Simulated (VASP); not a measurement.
# Al13N14 (a cell with a defect) in VASP: single point with HSE06

Aim: the single point of Al13N14 (a cell with a defect) with HSE06.

Program: VASP 6.6.1. These are calculated values, not measurements. Logs are shortened: lines on timing, memory, paths and dates and some standing lists are left out, and cuts for length are marked.

## 1. The cell of the first run

The cell holds a defect, 54 atoms: a = 9.339 Å, b = 9.339 Å, c = 9.339 Å, α = 60.00°, β = 60.00°, γ = 60.00°.

## 2. Single point, HSE06, collinear spin

The input, POSCAR:

```
Al13N14
1.0
    0.0000000000      6.6037493700      6.6037493700
    6.6037493700      0.0000000000      6.6037493700
    6.6037493700      6.6037493700      0.0000000000
Al N
26 28
Direct
    0.0021746104     -0.0029514272     -0.0010094540
    0.0020707116     -0.0013760349      0.3324205201
    0.0011506385     -0.0040993952      0.6659299044
    0.0002891003      0.3330743456     -0.0000751168
   -0.0014175244      0.3317190358      0.3346295136
    0.0017851368      0.3306162664      0.6662360934
    0.0093748922      0.6633369292     -0.0072960172
    0.0020166301      0.6663816176      0.3299760985
    0.0001176715      0.6677833395      0.6629883954
    0.3359521160      0.0000638180     -0.0010635553
    0.3366210994     -0.0046943566      0.3318480860
    0.3374225052     -0.0041107475      0.6659157830
    0.3278153014      0.3433938804      0.0013856695
    0.3354767560      0.3317171177      0.3346304323
    0.3333688914      0.3384809836      0.6643535108
    0.3349747289      0.6633106146     -0.0073010999
    0.3371597443      0.6716543233      0.3294553033
    0.6654269149      0.0000641675     -0.0010540500
    0.6672806334     -0.0013822119      0.3324208576
    0.6668898665      0.0016848005      0.6649272927
    0.6671241233      0.3330673458     -0.0000668480
    0.6663849232      0.3355093815      0.3321343315
    0.6642197120      0.3384654448      0.6643669515
    0.6660969358      0.6710860972     -0.0028732731
    0.6621200856      0.6716515342      0.3294701226
    0.6695172646      0.6677665242      0.6629911537
    0.0838142341      0.0829983234      0.0817618778
    0.0832130043      0.0831571555      0.4163155650
    0.0853669449      0.0808849582      0.7487864937
    0.0791862823      0.4132593080      0.0881787328
    0.0844661728      0.4150712549      0.4164092923
    0.0838259672      0.4159861382      0.7488578534
    0.0844000310      0.7491059304      0.0824840283
    0.0843465881      0.7491621744      0.4133477189
    0.0517500098      0.7569607161      0.7571354217
    0.4149175248      0.0913871661      0.0791563218
    0.4177141834      0.0831519424      0.4163118906
    0.4172136339      0.0895673720      0.7470470192
    0.4197901181      0.4132448957      0.0881815302
    0.4170870099      0.4177644521      0.4161975231
    0.4134298709      0.4164872968      0.7570909617
    0.4157015820      0.7501525235      0.0792675869
    0.4274209237      0.7611971363      0.3843555579
    0.3155575224      0.6024939574      0.7667893972
    0.4345435614      0.7569217743      0.7571182390
    0.7518215848      0.0829965803      0.0817626233
    0.7511192399      0.0845863177      0.4135699012
    0.7465516714      0.0895689483      0.7470566445
    0.7504965672      0.4180134180      0.0814053516
    0.7493591899      0.4177589496      0.4162091693
    0.7517539640      0.4159766895      0.7488647076
    0.7552434892      0.7501562987      0.0792939266
    0.7535350119      0.7491579151      0.4133560685
    0.7508426022      0.7532301626      0.7454710060
```

The input, INCAR.step1:

```
SYSTEM = Al13N14
ALGO = Normal
EDIFF = 1E-5
ENCUT = 520
GGA = PE
ISIF = 2
ISMEAR = -1
ISPIN = 2
LASPH = .TRUE.
LCHARG = .FALSE.
LORBIT = 11
LREAL = Auto
LUSENCCL = .FALSE.
LWAVE = .TRUE.
MAGMOM = 0 0 0 0 0 0 0 0 0 0 0 0 0 0 0.01 0 0 0 0 0 0 0 0.01 0 0 0 0 0 0 0 0 0 0 0 -0.08 0 0 0 0 0 -0.02 -0.03 -0.24 0.37 -0.08 0 0 0 0 0 0 -0.03 0 0.01
NBANDS = 146
NELECT = 220.0
NELM = 150
NUPDOWN = 0.0
PREC = Accurate
SIGMA = 0.01
```

The input, INCAR.step2:

```
SYSTEM = Al13N14
ALGO = Normal
EDIFF = 1E-6
ENCUT = 520
GGA = PE
HFSCREEN = 0.2079
ISIF = 2
ISMEAR = -1
ISPIN = 2
ISTART = 1
LASPH = .TRUE.
LCHARG = .FALSE.
LHFCALC = .TRUE.
LORBIT = 11
LREAL = Auto
LUSENCCL = .FALSE.
LWAVE = .FALSE.
MAGMOM = 0 0 0 0 0 0 0 0 0 0 0 0 0 0 0.01 0 0 0 0 0 0 0 0.01 0 0 0 0 0 0 0 0 0 0 0 -0.08 0 0 0 0 0 -0.02 -0.03 -0.24 0.37 -0.08 0 0 0 0 0 0 -0.03 0 0.01
NBANDS = 146
NELECT = 220.0
NELM = 150
NUPDOWN = 0.0
PREC = Accurate
PRECFOCK = Fast
SIGMA = 0.01
```

The input, KPOINTS:

```
k-points
0
G
  1 1 1
  0 0 0
```

Potentials or basis: VASP PAW PBE potentials, release 64 (Al, N).

Launch:

```sh
$ cat potpaw_PBE.64/Al/POTCAR potpaw_PBE.64/N/POTCAR > POTCAR
$ cp INCAR.step1 INCAR
$ mpirun -np 1 vasp_gam > vasp.out
$ cp INCAR.step2 INCAR
$ mpirun -np 1 vasp_gam > vasp.out
```

OUTCAR:

```text
SYSTEM = Al13N14
   EDIFF = 1E-6
   ENCUT = 520
   GGA = PE
   HFSCREEN = 0.2079
   ISIF = 2
   ISMEAR = -1
   ISPIN = 2
   ISTART = 1
   LASPH = .TRUE.
   LHFCALC = .TRUE.
   LORBIT = 11
   LREAL = Auto
   NELECT = 220.0
   NELM = 150
   NUPDOWN = 0.0
   PREC = Accurate
   PRECFOCK = Fast

 ion  position               nearest neighbor table
   1  0.002  0.997  0.999-  33 1.89  29 1.91  46 1.91  27 1.91   8 3.09   6 3.11   7 3.11  16 3.11
                             3 3.12  19 3.12  12 3.12   2 3.12  10 3.13  18 3.13  21 3.13   4 3.13
   2  0.002  0.999  0.332-  34 1.90  28 1.90  27 1.91  47 1.91   9 3.09  17 3.09   3 3.10   5 3.10
                            11 3.11   4 3.11   8 3.11  10 3.12  20 3.12   1 3.12  19 3.13  22 3.14
   3  0.001  0.996  0.666-  35 1.84  28 1.90  29 1.92  48 1.94   7 3.08   9 3.08   2 3.10  20 3.10
                             5 3.12   1 3.12  18 3.12  11 3.13   6 3.13  12 3.14  23 3.17
   4  0.000  0.333  1.000-  30 1.89  49 1.90  27 1.91  32 1.91   7 3.09  22 3.11  21 3.11   5 3.11
                             2 3.11  13 3.12   6 3.12  10 3.12  15 3.12   1 3.13   9 3.14  24 3.14
   5  0.999  0.332  0.335-  30 1.88  28 1.90  50 1.90  31 1.91  13 3.09  22 3.10  23 3.10   2 3.10
                             6 3.11   4 3.11   3 3.12   8 3.12  14 3.15   7 3.15  11 3.15  25 3.16
   6  0.002  0.331  0.666-  29 1.90  31 1.91  51 1.91  32 1.91  14 3.11   5 3.11   1 3.11   4 3.12
                            21 3.12  15 3.13  23 3.13  26 3.13   9 3.13  12 3.13   3 3.13   8 3.14
   7  0.009  0.663  0.993-  35 1.82  30 1.91  33 1.91  52 1.94  44 2.55  13 2.98  16 3.04   3 3.08
                             4 3.09   9 3.10   1 3.11   8 3.13   5 3.15  24 3.15  18 3.18  25 3.19
   8  0.002  0.666  0.330-  33 1.89  53 1.89  34 1.89  31 1.92   1 3.09  26 3.11   9 3.11  19 3.11
                             2 3.11   5 3.12  14 3.12   7 3.13  16 3.13   6 3.14  25 3.15  17 3.15
   9  0.000  0.668  0.663-  35 1.80  54 1.90  34 1.90  32 1.92   3 3.08  26 3.09   2 3.09  15 3.09
[... 49 lines left out ...]
  41  0.413  0.416  0.757-  44 1.53  13 1.86  23 1.91  15 1.91
  42  0.416  0.750  0.079-  10 1.91  17 1.91  24 1.91  16 1.94
  43  0.427  0.761  0.384-  11 1.80  25 1.80  17 1.80
  44  0.316  0.602  0.767-  41 1.53  13 2.31  16 2.55   7 2.55
  45  0.435  0.757  0.757-  26 1.80  16 1.82  12 1.84
  46  0.752  0.083  0.082-  21 1.91   1 1.91  19 1.91  18 1.92
  47  0.751  0.085  0.414-  22 1.91   2 1.91  19 1.91  20 1.92
  48  0.747  0.090  0.747-  23 1.90  20 1.90  18 1.92   3 1.94
  49  0.750  0.418  0.081-  21 1.90   4 1.90  22 1.91  24 1.93
  50  0.749  0.418  0.416-  23 1.89   5 1.90  22 1.90  25 1.94
  51  0.752  0.416  0.749-  23 1.90   6 1.91  21 1.91  26 1.92
  52  0.755  0.750  0.079-  18 1.91  25 1.91  24 1.91   7 1.94
  53  0.754  0.749  0.413-   8 1.89  19 1.90  26 1.90  25 1.93
  54  0.751  0.753  0.745-  20 1.89  26 1.90   9 1.90  24 1.92

  LATTYP: Found a face centered cubic cell.
 ALAT       =    13.2074987400

  Lattice vectors:

 A1 = (   0.0000000000,   6.6037493700,   6.6037493700)
 A2 = (   6.6037493700,   0.0000000000,   6.6037493700)
 A3 = (   6.6037493700,   6.6037493700,   0.0000000000)

Analysis of symmetry for initial positions (statically):
=====================================================================
 Subroutine PRICEL returns:
 Original cell was already a primitive cell.

[... 286 lines left out ...]
      3     -10.3743      1.00000
      4     -10.3437      1.00000
      5     -10.3277      1.00000
      6     -10.2997      1.00000
[... 114 lines left out ...]
    121      11.9819      0.00000
    122      12.0240      0.00000
 Fermi energy:         7.1040546146

 spin component 2

 k-point     1 :       0.0000    0.0000    0.0000
  band No.  band energies     occupation
      1     -12.7746      1.00000
      2     -11.5719      1.00000
      3     -10.3743      1.00000
      4     -10.3437      1.00000
      5     -10.3277      1.00000
      6     -10.2997      1.00000
[... 114 lines left out ...]
    121      11.9819      0.00000
    122      12.0240      0.00000
 [bands above 122 left out]

------------------------ aborting loop because EDIFF is reached ----------------------------------------

  FORCE on cell =-STRESS in cart. coord.  units (eV):
  Direction    XX          YY          ZZ          XY          YZ          ZX
  --------------------------------------------------------------------------------------
  -------------------------------------------------------------------------------------
  Total        3.2684462      6.8926129      6.8820475      4.4186509      0.3028753     -4.3055171
  in kB        9.0918064     19.1731173     19.1437277     12.2913200      0.8425053    -11.9766170
  external PRESSURE =      15.8028838 kB  Pullay stress =       0.0000000 kB

 VOLUME and BASIS-vectors are now :
 -----------------------------------------------------------------------------
  energy-cutoff  :      520.00
  volume of cell :      575.97
      direct lattice vectors                 reciprocal lattice vectors
     0.000000000  6.603749370  6.603749370    -0.075714563  0.075714563  0.075714563
     6.603749370  0.000000000  6.603749370     0.075714563 -0.075714563  0.075714563
     6.603749370  6.603749370  0.000000000     0.075714563  0.075714563 -0.075714563

 POSITION                                       TOTAL-FORCE (eV/Angst)
 -----------------------------------------------------------------------------------
     13.18134      6.61144      6.59862        -0.032659     -0.014365      0.016335
      8.78988      2.20890      6.60834        -0.002800      0.022157     -0.017967
     10.97431      4.40523      6.58428        -0.067674      0.075889     -0.107000
      8.80279      6.60516      2.20145        -0.015806     -0.034633      0.005670
      4.40040      8.80420      8.78498         0.007681      0.023048     -0.001638
      6.58296      4.41144      2.19510         0.005256      0.010978     -0.009666
[... 46 lines left out ...]
      7.67695      7.70586      9.92341        -0.010639      0.003517      0.041405
      9.89705      9.88128      9.93252        -0.046146      0.004651     -0.005053
 -----------------------------------------------------------------------------------
    total drift:                               -0.002802      0.004462      0.006707

  FREE ENERGIE OF THE ION-ELECTRON SYSTEM (eV)
  ---------------------------------------------------
  free  energy   TOTEN  =      -445.9205702164 eV

  energy  without entropy=     -445.9205702164  energy(sigma->0) =     -445.92057022

 total charge

# of ion       s       p       d       tot
------------------------------------------
    1        0.412   0.458   0.000   0.870
    2        0.411   0.456   0.000   0.867
    3        0.413   0.459   0.000   0.872
    4        0.412   0.458   0.000   0.870
    5        0.416   0.464   0.000   0.879
    6        0.413   0.457   0.000   0.871
[... 46 lines left out ...]
   53        1.211   2.663   0.000   3.875
   54        1.220   2.657   0.000   3.877
--------------------------------------------------
tot         44.933  85.723   0.000 130.656

 magnetization (x)

# of ion       s       p       d       tot
------------------------------------------
    1        0.000   0.000   0.000   0.000
    2       -0.000  -0.000   0.000  -0.000
    3       -0.000  -0.000   0.000  -0.000
    4       -0.000   0.000   0.000   0.000
    5        0.000   0.000   0.000   0.000
    6        0.000   0.000   0.000   0.000
[... 46 lines left out ...]
   53        0.000   0.000   0.000   0.000
   54       -0.000  -0.000   0.000  -0.000
--------------------------------------------------
tot         -0.000  -0.000   0.000  -0.000
```

It took 11 min on 1 × NVIDIA H100 80GB with 1 thread of Intel Xeon Platinum 8481C at 2.70GHz (Sapphire Rapids), shared host; peak memory 1.6 GiB.

Results:

| Quantity | Value |
| --- | --- |
| Free energy | -445.9206 eV |
| Largest force | 0.250 eV/Å |
| Net moment | 0.00 μB per cell |
| Valence electrons inside the program's atomic spheres | Al 0.87, 0.88, 0.90, 0.86, 0.89 (each value once); N 3.87, 3.89, 3.88, 3.84, 3.86, 3.47 (each value once) |

Forces in eV/Å, atoms in the order of the input:
```
Al  -0.033 -0.014  0.016
Al  -0.003  0.022 -0.018
Al  -0.068  0.076 -0.107
Al  -0.016 -0.035  0.006
Al   0.008  0.023 -0.002
Al   0.005  0.011 -0.010
Al   0.018 -0.216  0.022
Al   0.016  0.001  0.001
Al   0.170  0.051  0.054
Al  -0.043 -0.009 -0.009
Al  -0.052  0.051 -0.052
Al  -0.068  0.106 -0.077
Al  -0.074  0.040 -0.040
Al   0.006  0.002 -0.022
Al   0.008 -0.049 -0.044
Al   0.019 -0.022  0.218
Al   0.040  0.022  0.075
Al  -0.043  0.009  0.009
Al  -0.001  0.018 -0.023
Al  -0.031  0.045 -0.046
Al  -0.017 -0.006  0.036
Al  -0.002 -0.003  0.005
Al   0.007  0.043  0.051
Al  -0.023 -0.039  0.038
Al   0.038 -0.073 -0.021
Al   0.171 -0.055 -0.051
N    0.021  0.000  0.001
N    0.006 -0.059  0.014
N    0.052 -0.015  0.014
N   -0.021  0.028  0.066
N   -0.003 -0.002  0.001
N   -0.023  0.012 -0.021
N   -0.029  0.016 -0.017
N   -0.010 -0.041 -0.004
N    0.012  0.050 -0.057
N   -0.010  0.002 -0.001
N    0.006 -0.014  0.059
N    0.050 -0.008  0.051
N   -0.020 -0.066 -0.028
N   -0.023  0.023 -0.013
N    0.218 -0.003  0.003
N    0.051  0.054  0.004
N   -0.138 -0.138  0.137
N   -0.200  0.108 -0.105
N    0.011  0.056 -0.052
N    0.021 -0.001 -0.002
N    0.008 -0.010  0.009
N    0.050 -0.051  0.008
N   -0.009  0.025 -0.026
N   -0.024  0.012 -0.023
N   -0.023  0.021 -0.012
N    0.051 -0.004 -0.053
N   -0.011  0.004  0.041
N   -0.046  0.005 -0.005
```

Caveat: the k points lie up to 0.82 Å⁻¹ apart, too coarse for converged energies, forces and pressures; the cell carries a net charge on a neutralising background, which shifts energy and pressure; the cell is charged against a uniform background, so pressure and absolute levels hang on convention; the PAW data sets were made with another functional, which shifts forces and pressure a little; the total moment is fixed, so each spin has its own Fermi level.
